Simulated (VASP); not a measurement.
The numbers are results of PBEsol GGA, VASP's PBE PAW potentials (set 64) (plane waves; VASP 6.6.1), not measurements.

Input for VASP

INCAR:
```
SYSTEM  =  SiS2
PREC  =  Accurate; ENCUT  =  400; LREAL  =  F
LASPH  =  T; ICHARG  =  11
EDIFF  =  1E-7; NELM  =  100; ALGO  =  Normal
ISMEAR  =  0; SIGMA  =  0.05
GGA  =  PS
LWAVE  =  F; LCHARG  =  F; LORBIT  =  11
```

### POSCAR
```
SiS2
9.7581390
 -0.2837199794   0.2940026330   0.5000000108
  0.2837199794  -0.2940026330   0.5000000108
  0.2837199794   0.2940026330  -0.5000000108
Si S
2 4
Cartesian
  0.4255799690   0.0000000000   0.0000000000
  0.1418599897   0.0000000000   0.0000000000
  0.2837199794   0.1748330250   0.3829777634
  0.2837199794   0.1191696080  -0.1170222475
 -0.0000000000   0.1748330251   0.6170222583
  0.0000000000   0.1191696080   0.1170222474
```

KPOINTS:
```
k-points along high-symmetry lines
8
Line-mode
Reciprocal
  0.000000   0.000000   0.000000 ! GAMMA
 -0.500000  -0.500000   0.500000 ! X

 -0.500000  -0.500000   0.500000 ! X
 -0.335799  -0.664201   0.664201 ! F_0

  0.335799  -0.335799   0.335799 ! SIGMA_0
  0.000000   0.000000   0.000000 ! GAMMA

  0.000000   0.000000   0.000000 ! GAMMA
  0.333763  -0.333763  -0.333763 ! LAMBDA_0

 -0.333763  -0.666237   0.333763 ! G_0
 -0.500000  -0.500000   0.500000 ! X

  0.000000   0.000000   0.000000 ! GAMMA
  0.500000  -0.500000   0.000000 ! R

  0.500000  -0.500000   0.000000 ! R
  0.250000  -0.750000   0.250000 ! W

  0.250000  -0.750000   0.250000 ! W
  0.000000  -0.500000   0.000000 ! S

  0.000000  -0.500000   0.000000 ! S
  0.000000   0.000000   0.000000 ! GAMMA

  0.000000   0.000000   0.000000 ! GAMMA
  0.000000  -0.500000   0.500000 ! T

  0.000000  -0.500000   0.500000 ! T
  0.250000  -0.750000   0.250000 ! W
```

POTCAR, in this order: Si S (PBE.64 set). Program: vasp_std. Read from the step before: CHGCAR.

The resulting files:

**OUTCAR**
```
 ion  position               nearest neighbor table
   1  0.000  0.750  0.750-   4 2.14   3 2.14   6 2.14   5 2.14   2 2.77   2 2.77
   2  0.000  0.250  0.250-   5 2.14   6 2.14   3 2.14   4 2.14   1 2.77   1 2.77
   3  0.680  0.883  0.797-   1 2.14   2 2.14
   4  0.086  0.383  0.703-   1 2.14   2 2.14
   5  0.914  0.617  0.297-   2 2.14   1 2.14
   6  0.320  0.117  0.203-   2 2.14   1 2.14
  LATTYP: Found a body centered orthorhombic cell.
 ALAT       =     5.5371579912
 B/A-ratio  =     1.0362422614
 C/A-ratio  =     1.7623010263
 Subroutine PRICEL returns:
 Original cell was already a primitive cell.
 Subroutine GETGRP returns: Found  8 space group operations
The static configuration has the point symmetry C_2h.
 The point group associated with its full space group is D_2h.
The dynamic configuration has the point symmetry C_2h.
 Subroutine INISYM returns: Found  8 space group operations
   k-points           NKPTS =     88   k-points in BZ     NKDIM =     88   number of bands    NBANDS=     20
   number of dos      NEDOS =    301   number of ions     NIONS =      6
   total plane-waves  NPLWV =  74088
   dimension x,y,z NGX =    42 NGY =   42 NGZ =   42
   dimension x,y,z NGXF=    84 NGYF=   84 NGZF=   84
   ions per type =               2   4
   PREC   = accura    normal or accurate (medium, high low for compatibility)
   ISTART =      0    job   : 0-new  1-cont  2-samecut
   ICHARG =     11    charge: 1-file 2-atom 10-const
   ISPIN  =      1    spin polarized calculation?
   LNONCOLLINEAR =      F non collinear calculations
   LSORBIT =      F    spin-orbit coupling
   INIWAV =      1    electr: 0-lowe 1-rand  2-diag
   ENCUT  =  400.0 eV  29.40 Ry    5.42 a.u.  10.28 10.28 10.28*2*pi/ulx,y,z
   NELM   =    100;   NELMIN=  2; NELMDL= -5     # of ELM steps
   EDIFF  = 0.1E-06   stopping-criterion for ELM
   LREAL  =      F    real-space projection
   NLSPLINE    = F    spline interpolate recip. space projectors
   LMAXMIX     =    2 max onsite mixed and CHGCAR
   VOSKOWN=      0    Vosko Wilk Nusair interpolation
   EDIFFG = 0.1E-05   stopping-criterion for IOM
   NSW    =      0    number of steps for IOM
   NBLOCK =      1;   KBLOCK =      1    inner block; outer block
   IBRION =     -1    ionic relax: 0-MD 1-quasi-New 2-CG
   NFREE  =      0    steps in history (QN), initial steepest desc. (CG)
   ISIF   =      2    stress and relaxation
   ISYM   =      2    0-nonsym 1-usesym 2-fastsym
   TEIN   =    0.0    initial temperature
   TEBEG  =    0.0;   TEEND  =   0.0 temperature during run
   SMASS  =  -3.00    Nose mass-parameter (am)
   PSTRESS=    0.0 pullay stress
   NELECT =      32.0000    total number of electrons
   EFERMI =   0.00;   METHOD = LEGACY
   ISMEAR =     0;   SIGMA  =   0.05  broadening in eV -4-tet -1-fermi 0-gaus
   IALGO  =     38    algorithm
   LDIAG  =      T    sub-space diagonalisation (order eigenvalues)
   IMIX   =      4    mixing-type and parameters
     AMIX     =   0.40;   BMIX     =  1.00
     AMIX_MAG =   1.60;   BMIX_MAG =  1.00
     AMIN     =   0.10
   GGA     = PS    functional components
   VOSKOWN =     0    Vosko Wilk Nusair interpolation
   LHFCALC =     F    Hartree Fock is set to
   LHFONE  =     F    Hartree Fock one center treatment
   AEXX    =    0.0000 exact exchange contribution
   IVDW    =     0    specifies the selected vdW correction
   LEPSILON=     F    determine dielectric tensor
   LRPA    =     F    only Hartree local field effects (RPA)
  energy-cutoff  :      400.00
  volume of cell :      155.01
      direct lattice vectors                 reciprocal lattice vectors
    -2.768578996  2.868918559  4.879069605     0.000000000  0.174281699  0.102478554
     2.768578996 -2.868918559  4.879069605     0.180598062  0.000000000  0.102478554
     2.768578996  2.868918559 -4.879069605     0.180598062  0.174281699  0.000000000
 k-point     1 :   0.0000 0.0000 0.0000  plane waves:    2807
 k-point     2 :  -0.0714-0.0714 0.0714  plane waves:    2814
 k-point     3 :  -0.1429-0.1429 0.1429  plane waves:    2818
...
```

OSZICAR:
```
       N       E                     dE             d eps       ncg     rms          rms(c)
DAV:   1     0.142669475906E+03    0.14267E+03   -0.11287E+04  3520   0.108E+03
DAV:   2    -0.208763784140E+02   -0.16355E+03   -0.15727E+03  4952   0.198E+02
DAV:   3    -0.327564070679E+02   -0.11880E+02   -0.11780E+02  4268   0.610E+01
DAV:   4    -0.330508445928E+02   -0.29444E+00   -0.29347E+00  4664   0.108E+01
DAV:   5    -0.330585805205E+02   -0.77359E-02   -0.77329E-02  4336   0.170E+00
DAV:   6    -0.330588765300E+02   -0.29601E-03   -0.29599E-03  5084   0.310E-01
DAV:   7    -0.330588814796E+02   -0.49496E-05   -0.49495E-05  4400   0.367E-02
DAV:   8    -0.330588816634E+02   -0.18386E-06   -0.18389E-06  4596   0.585E-03
DAV:   9    -0.330588816715E+02   -0.80449E-08   -0.80507E-08  2960   0.104E-03
   1 F= -.33058882E+02 E0= -.33058882E+02  d E =-.323658E-14
```

### OUTCAR
```
 val. band max:        1.6921746282   @ k =   0.2878  -0.2878   0.2878

 cond. band min:       4.4707927837   @ k =  -0.4050  -0.5950   0.4050



 k-point     1 :       0.0000    0.0000    0.0000
  band No.  band energies     occupation
      1     -12.8526      2.00000
      2     -10.7581      2.00000
      3     -10.2083      2.00000
      4     -10.0985      2.00000
      5      -5.8268      2.00000
      6      -4.2309      2.00000
      7      -3.1041      2.00000
      8      -2.2113      2.00000
      9      -2.0491      2.00000
     10      -1.1279      2.00000
     11      -1.0986      2.00000
     12      -0.1939      2.00000
     13       0.1003      2.00000
     14       0.8311      2.00000
     15       0.9274      2.00000
     16       1.2655      2.00000
     17       5.2531      0.00000
     18       5.5781      0.00000
     19       5.7157      0.00000
     20       7.0805      0.00000

 k-point     2 :      -0.0714   -0.0714    0.0714
  band No.  band energies     occupation
      1     -12.8464      2.00000
      2     -10.7591      2.00000
      3     -10.2102      2.00000
      4     -10.1135      2.00000
      5      -5.8333      2.00000
      6      -4.2093      2.00000
      7      -3.0873      2.00000
      8      -2.1901      2.00000
      9      -2.0408      2.00000
     10      -1.1099      2.00000
     11      -1.0785      2.00000
     12      -0.2111      2.00000
     13       0.0863      2.00000
     14       0.8018      2.00000
     15       0.8710      2.00000
     16       1.2790      2.00000
     17       5.2962      0.00000
     18       5.6590      0.00000
     19       5.6647      0.00000
     20       6.9689      0.00000

 k-point     3 :      -0.1429   -0.1429    0.1429
  band No.  band energies     occupation
      1     -12.8286      2.00000
      2     -10.7619      2.00000
      3     -10.2156      2.00000
      4     -10.1558      2.00000
      5      -5.8513      2.00000
      6      -4.1481      2.00000
...
```

The density is held fixed in this step, so its total energy and stress have no physical meaning. Without a dispersion term in the relaxation, distances and binding between the weakly bound layers, chains or molecules are unreliable, and so is what depends on them.

The compound is SiS2 in the sg72 structure. It was relaxed first.
